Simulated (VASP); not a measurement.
Computed with LDA (Ceperley-Alder, Perdew-Zunger), VASP's LDA PAW potentials (set 64) (plane waves; VASP).

VASP input:

### KPOINTS
```
K-points
0
G
 8 8 8
```

**POSCAR**
```
MgSe
1
    0.0000000000     2.7337250000     2.7337250000
    2.7337250000     0.0000000000     2.7337250000
    2.7337250000     2.7337250000     0.0000000000
Mg Se
1 1
Direct
  0.0000000000   0.0000000000   0.0000000000
  0.5000000000   0.5000000000   0.5000000000
```

**INCAR**
```
ALGO  =  Normal
EDIFF  =  1E-6
EDIFFG  =  -0.01
ENCUT  =  400
IBRION  =  2
ISIF  =  3
ISMEAR  =  0
LASPH  =  .TRUE.
LCHARG  =  .FALSE.
LMAXMIX  =  4
LREAL  =  .FALSE.
LWAVE  =  .FALSE.
NELM  =  100
NSW  =  60
PREC  =  Accurate
SIGMA  =  0.05
SYSTEM  =  MgSe
```

POTCAR, in this order: Mg Se (LDA.64 set). Program: vasp_std.

The resulting files:

OUTCAR:
```
 ion  position               nearest neighbor table
   1  0.000  0.000  0.000-   2 2.73   2 2.73   2 2.73   2 2.73   2 2.73   2 2.73
   2  0.500  0.500  0.500-   1 2.73   1 2.73   1 2.73   1 2.73   1 2.73   1 2.73
  LATTYP: Found a face centered cubic cell.
 ALAT       =     5.4674500000
 Subroutine PRICEL returns:
 Original cell was already a primitive cell.
 Subroutine GETGRP returns: Found 48 space group operations
The static configuration has the point symmetry O_h .
The dynamic configuration has the point symmetry O_h .
 Subroutine INISYM returns: Found 48 space group operations
 Subroutine IBZKPT returns following result:
 Found     29 irreducible k-points:

 Following reciprocal coordinates:
            Coordinates               Weight
  0.000000  0.000000  0.000000      1.000000
  0.125000  0.000000  0.000000      8.000000
  0.250000  0.000000  0.000000      8.000000
  0.375000  0.000000  0.000000      8.000000
  0.500000  0.000000  0.000000      4.000000
  0.125000  0.125000  0.000000      6.000000
  0.250000  0.125000  0.000000     24.000000
  0.375000  0.125000  0.000000     24.000000
  0.500000  0.125000  0.000000     24.000000
 -0.375000  0.125000  0.000000     24.000000
 -0.250000  0.125000  0.000000     24.000000
 -0.125000  0.125000  0.000000     12.000000
  0.250000  0.250000  0.000000      6.000000
  0.375000  0.250000  0.000000     24.000000
  0.500000  0.250000  0.000000     24.000000
 -0.375000  0.250000  0.000000     24.000000
 -0.250000  0.250000  0.000000     12.000000
  0.375000  0.375000  0.000000      6.000000
  0.500000  0.375000  0.000000     24.000000
 -0.375000  0.375000  0.000000     12.000000
  0.500000  0.500000  0.000000      3.000000
  0.375000  0.250000  0.125000     24.000000
  0.500000  0.250000  0.125000     48.000000
 -0.375000  0.250000  0.125000     24.000000
...
```

OSZICAR:
```
       N       E                     dE             d eps       ncg     rms          rms(c)
DAV:   1     0.213942638661E+02    0.21394E+02   -0.31980E+03   480   0.651E+02
DAV:   2    -0.803310165854E+01   -0.29427E+02   -0.27393E+02   688   0.937E+01
DAV:   3    -0.892507050054E+01   -0.89197E+00   -0.89197E+00   496   0.232E+01
DAV:   4    -0.892822306209E+01   -0.31526E-02   -0.31526E-02   752   0.161E+00
DAV:   5    -0.892822735190E+01   -0.42898E-05   -0.42898E-05   536   0.365E-02    0.305E+00
DAV:   6    -0.863828129998E+01    0.28995E+00   -0.63242E-01   512   0.360E+00    0.190E+00
DAV:   7    -0.858733846765E+01    0.50943E-01   -0.21929E-01   616   0.220E+00    0.937E-01
DAV:   8    -0.858350539401E+01    0.38331E-02   -0.87445E-03   520   0.613E-01    0.214E-01
DAV:   9    -0.858342870811E+01    0.76686E-04   -0.20777E-04   576   0.891E-02    0.124E-01
DAV:  10    -0.858341445023E+01    0.14258E-04   -0.99795E-05   600   0.496E-02    0.225E-02
DAV:  11    -0.858341413082E+01    0.31940E-06   -0.15015E-06   472   0.883E-03
   1 F= -.85834141E+01 E0= -.85834141E+01  d E =-.858341E+01
       N       E                     dE             d eps       ncg     rms          rms(c)
DAV:   1    -0.868244777140E+01   -0.99033E-01   -0.16744E+00   536   0.787E+00    0.160E+00
DAV:   2    -0.861206223962E+01    0.70386E-01   -0.16907E-01   480   0.211E+00    0.534E-01
DAV:   3    -0.860127061057E+01    0.10792E-01   -0.51430E-02   520   0.119E+00    0.330E-01
DAV:   4    -0.860083371644E+01    0.43689E-03   -0.50810E-04   496   0.180E-01    0.189E-01
DAV:   5    -0.860067353604E+01    0.16018E-03   -0.12429E-04   544   0.888E-02    0.282E-02
DAV:   6    -0.860067220917E+01    0.13269E-05   -0.76610E-07   528   0.848E-03    0.168E-02
DAV:   7    -0.860067181579E+01    0.39338E-06   -0.84426E-07   240   0.568E-03
   2 F= -.86006718E+01 E0= -.86006718E+01  d E =-.172577E-01
       N       E                     dE             d eps       ncg     rms          rms(c)
DAV:   1    -0.860355093887E+01   -0.28787E-02   -0.43771E-02   544   0.124E+00    0.249E-01
DAV:   2    -0.860169004238E+01    0.18609E-02   -0.45580E-03   480   0.348E-01    0.857E-02
DAV:   3    -0.860140859680E+01    0.28145E-03   -0.13619E-03   528   0.193E-01    0.470E-02
DAV:   4    -0.860139746679E+01    0.11130E-04   -0.12540E-05   512   0.284E-02    0.284E-02
DAV:   5    -0.860139311411E+01    0.43527E-05   -0.29041E-06   520   0.140E-02    0.481E-03
DAV:   6    -0.860139308436E+01    0.29750E-07   -0.17341E-08   248   0.119E-03
   3 F= -.86013931E+01 E0= -.86013931E+01  d E =-.179790E-01
```

File OUTCAR:
```
------------------------ aborting loop because EDIFF is reached ----------------------------------------
  FORCE on cell =-STRESS in cart. coord.  units (eV):
  Direction    XX          YY          ZZ          XY          YZ          ZX
  --------------------------------------------------------------------------------------
  Total       -0.0002367     -0.0002367     -0.0002367      0.0000000      0.0000000     -0.0000000
  in kB       -0.0097234     -0.0097234     -0.0097234      0.0000000      0.0000000     -0.0000000
  external PRESSURE =      -0.0097234 kB  Pullay stress =       0.0000000 kB
  volume of cell :       39.00
      direct lattice vectors                 reciprocal lattice vectors
     0.000000000  2.691596319  2.691596319    -0.185763369  0.185763369  0.185763369
     2.691596319 -0.000000000  2.691596319     0.185763369 -0.185763369  0.185763369
     2.691596319  2.691596319 -0.000000000     0.185763369  0.185763369 -0.185763369
 POSITION                                       TOTAL-FORCE (eV/Angst)
 -----------------------------------------------------------------------------------
      0.00000     -0.00000      0.00000         0.000000     -0.000000     -0.000000
      2.69160      2.69160      2.69160        -0.000000      0.000000      0.000000
 -----------------------------------------------------------------------------------
    total drift:                                0.000000      0.000000      0.000000
  FREE ENERGIE OF THE ION-ELECTRON SYSTEM (eV)
  ---------------------------------------------------
  free  energy   TOTEN  =        -8.6013930844 eV

  energy  without entropy=       -8.6013930844  energy(sigma->0) =       -8.60139308

 reached required accuracy - stopping structural energy minimisation
```
(Selected blocks of OUTCAR.)

CONTCAR:
```
MgSe
   1.00000000000000
     0.0000000000000000    2.6915963186583851    2.6915963186583851
     2.6915963186583851   -0.0000000000000000    2.6915963186583851
     2.6915963186583851    2.6915963186583851   -0.0000000000000000
  Mg              Se
     1     1
Direct
     0.0000000000000000    0.0000000000000000    0.0000000000000000
     0.5000000000000000    0.5000000000000000    0.5000000000000000
```

Energy and stress use the plane-wave basis of the starting cell.

The structure comes from a computed database's MgSe entry (Fm-3m); how it stands against other phases isn't given here. This run relaxes it. Symmetry was kept, so distortions that lower it aren't found.
